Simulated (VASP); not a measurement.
Energy against volume of Mg$_{2}$Si (antifluorite). Computed with MS2 meta-GGA, VASP's PBE PAW potentials (set 64) (plane waves; VASP). Settings: 520 eV cut-off, 6×6×6 Γ-centred mesh, Gaussian smearing of 0.050 eV, potentials Mg Si.

| V (Å³/atom) | E (eV/atom) |
|---|---|
| 20.318 | -6.76515 |
| 20.946 | -6.76902 |
| 21.575 | -6.76575 |
| 22.203 | -6.75634 |

Question: Fit these four points and predict the energy of the run at 19.689 Å³/atom.

Answer: A cubic in V^(−2/3), the third-order Birch-Murnaghan form, passes through the four points with V0 = 20.96 Å³/atom and B0 = 60 GPa, and gives -6.7530 eV/atom there. The run gave -6.7530 eV/atom, -0.0 meV/atom from the fit; all five points give B0 = 60 GPa.

The compound is Mg2Si in the antifluorite structure. It was relaxed first.
